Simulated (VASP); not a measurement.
Method: PBEsol GGA, VASP's PBE PAW potentials (set 64) (plane waves; VASP).

VASP input:

**INCAR**
```
SYSTEM = WSe2
PREC = Accurate
ENCUT = 400
EDIFF = 1E-6
NELM = 100
ALGO = Normal
LREAL = .FALSE.
LASPH = .TRUE.
ISMEAR = 0
SIGMA = 0.05
GGA = PS
LMAXMIX = 6
LWAVE = .FALSE.
LCHARG = .FALSE.
IBRION = 2
ISIF = 3
NSW = 60
EDIFFG = -0.02
```

File KPOINTS:
```
Automatic mesh
0
Gamma
7 7 2
0 0 0
```

**POSCAR**
```
WSe2
1
    3.2721900347     0.0000000000     0.0000000000
   -1.6360950173     2.8337993813    -0.0000000000
    0.0000000000     0.0000000000    16.7372254560
W Se
1 2
Direct
  0.0000000000   0.0000000000   0.0000000000
  0.3333330000   0.6666670000   0.1000811781
  0.3333330000   0.6666670000   0.8999188219
```

POTCAR, in this order: W_sv Se (PBE.64 set). Program: vasp_std.

The run wrote:

File OSZICAR:
```
       N       E                     dE             d eps       ncg     rms          rms(c)
DAV:   1     0.152269068456E+03    0.15227E+03   -0.10971E+04   672   0.108E+03
DAV:   2    -0.135280465888E+02   -0.16580E+03   -0.16364E+03   713   0.262E+02
DAV:   3    -0.240617512953E+02   -0.10534E+02   -0.10509E+02   730   0.647E+01
DAV:   4    -0.242352773923E+02   -0.17353E+00   -0.17317E+00   703   0.896E+00
DAV:   5    -0.242391404419E+02   -0.38630E-02   -0.38562E-02   695   0.135E+00    0.222E+01
DAV:   6    -0.234571775284E+02    0.78196E+00   -0.50923E+00   628   0.159E+01    0.780E+00
DAV:   7    -0.233272076913E+02    0.12997E+00   -0.22345E+00   612   0.772E+00    0.411E+00
DAV:   8    -0.232370668666E+02    0.90141E-01   -0.45690E-01   639   0.458E+00    0.680E-01
DAV:   9    -0.232358421133E+02    0.12248E-02   -0.25297E-02   711   0.983E-01    0.469E-01
DAV:  10    -0.232349332121E+02    0.90890E-03   -0.43168E-03   676   0.525E-01    0.781E-02
DAV:  11    -0.232347103139E+02    0.22290E-03   -0.66051E-04   707   0.170E-01    0.649E-02
DAV:  12    -0.232346147824E+02    0.95531E-04   -0.28313E-04   706   0.840E-02    0.158E-02
DAV:  13    -0.232345532035E+02    0.61579E-04   -0.95388E-05   692   0.452E-02    0.263E-02
DAV:  14    -0.232346525394E+02   -0.99336E-04   -0.51330E-05   680   0.312E-02    0.719E-03
DAV:  15    -0.232347084980E+02   -0.55959E-04   -0.79495E-06   692   0.142E-02    0.392E-03
DAV:  16    -0.232347857719E+02   -0.77274E-04   -0.11041E-05   666   0.113E-02    0.710E-03
DAV:  17    -0.232348396069E+02   -0.53835E-04   -0.46010E-06   574   0.610E-03    0.192E-03
DAV:  18    -0.232348544552E+02   -0.14848E-04   -0.97044E-07   548   0.265E-03    0.628E-04
DAV:  19    -0.232348601603E+02   -0.57050E-05   -0.38750E-07   462   0.159E-03    0.497E-04
DAV:  20    -0.232348607164E+02   -0.55617E-06   -0.21179E-08   356   0.493E-04
   1 F= -.23234861E+02 E0= -.23234861E+02  d E =-.232349E+02
```

**OUTCAR**
```
------------------------ aborting loop because EDIFF is reached ----------------------------------------
  FORCE on cell =-STRESS in cart. coord.  units (eV):
  Direction    XX          YY          ZZ          XY          YZ          ZX
  --------------------------------------------------------------------------------------
  Total       -0.0004753     -0.0004753     -0.0112287     -0.0000000      0.0000000     -0.0000000
  in kB       -0.0049069     -0.0049069     -0.1159177     -0.0000000      0.0000000     -0.0000000
  external PRESSURE =      -0.0419105 kB  Pullay stress =       0.0000000 kB
  volume of cell :      155.20
      direct lattice vectors                 reciprocal lattice vectors
     3.272190035  0.000000000  0.000000000     0.305605723  0.176441566  0.000000000
    -1.636095017  2.833799381  0.000000000     0.000000000  0.352883132  0.000000000
     0.000000000  0.000000000 16.737225456     0.000000000  0.000000000  0.059747059
 POSITION                                       TOTAL-FORCE (eV/Angst)
 -----------------------------------------------------------------------------------
      0.00000      0.00000      0.00000         0.000000      0.000000      0.000000
     -0.00000      1.88920      1.67508        -0.000000      0.000000      0.005021
     -0.00000      1.88920     15.06214        -0.000000     -0.000000     -0.005021
 -----------------------------------------------------------------------------------
    total drift:                                0.001060     -0.000616      0.000000
  FREE ENERGIE OF THE ION-ELECTRON SYSTEM (eV)
  ---------------------------------------------------
  free  energy   TOTEN  =       -23.2348607164 eV

  energy  without entropy=      -23.2348607164  energy(sigma->0) =      -23.23486072

 reached required accuracy - stopping structural energy minimisation
```
(Selected blocks of OUTCAR.)

### OUTCAR
```
 val. band max:       -1.0867131507   @ k =   0.2857   0.2857   0.0000

 cond. band min:       0.9339405041   @ k =   0.1429   0.1429   0.0000


 Fermi energy:        -0.6184579003

 k-point     1 :       0.0000    0.0000    0.0000
  band No.  band energies     occupation
      1     -74.7942      2.00000
      2     -39.0557      2.00000
      3     -38.9073      2.00000
      4     -38.9073      2.00000
      5     -15.7287      2.00000
      6     -14.4369      2.00000
      7      -7.1485      2.00000
      8      -3.1738      2.00000
      9      -3.1738      2.00000
     10      -3.0925      2.00000
     11      -2.0119      2.00000
     12      -2.0119      2.00000
     13      -1.2581      2.00000
     14       2.2128      0.00000
     15       2.2128      0.00000
     16       2.4012      0.00000
     17       2.4012      0.00000

 k-point     2 :       0.1429   -0.0000    0.0000
  band No.  band energies     occupation
      1     -74.7921      2.00000
      2     -39.0466      2.00000
      3     -38.9547      2.00000
      4     -38.9184      2.00000
      5     -15.4180      2.00000
      6     -14.2808      2.00000
      7      -6.7568      2.00000
      8      -4.0227      2.00000
      9      -3.6819      2.00000
     10      -2.8752      2.00000
     11      -2.4869      2.00000
     12      -2.0696      2.00000
     13      -1.3740      2.00000
     14       1.4386      0.00000
     15       1.7659      0.00000
     16       2.0343      0.00000
     17       2.6870      0.00000

 k-point     3 :       0.2857   -0.0000    0.0000
  band No.  band energies     occupation
      1     -74.7873      2.00000
      2     -39.0598      2.00000
      3     -39.0261      2.00000
      4     -38.9432      2.00000
      5     -14.6143      2.00000
      6     -13.8832      2.00000
      7      -6.1032      2.00000
      8      -5.3544      2.00000
      9      -4.8654      2.00000
     10      -3.2785      2.00000
     11      -2.6686      2.00000
...
```

The cell holds a wide vacuum, so values per volume refer to the whole cell. Unless said otherwise, spin-orbit coupling is left out, though it shifts the bands of the heavy elements here. The 7 × 7 in-plane mesh misses the K point (1/3, 1/3, 0), where the valence band of this sheet peaks, so the band edges printed above give too wide a gap, and their k-points don't show whether it is direct.

The cell is a single trigonal-prismatic (1H) layer of WSe2 with vacuum, the layer that bulk 2H-WSe2 is stacked from.
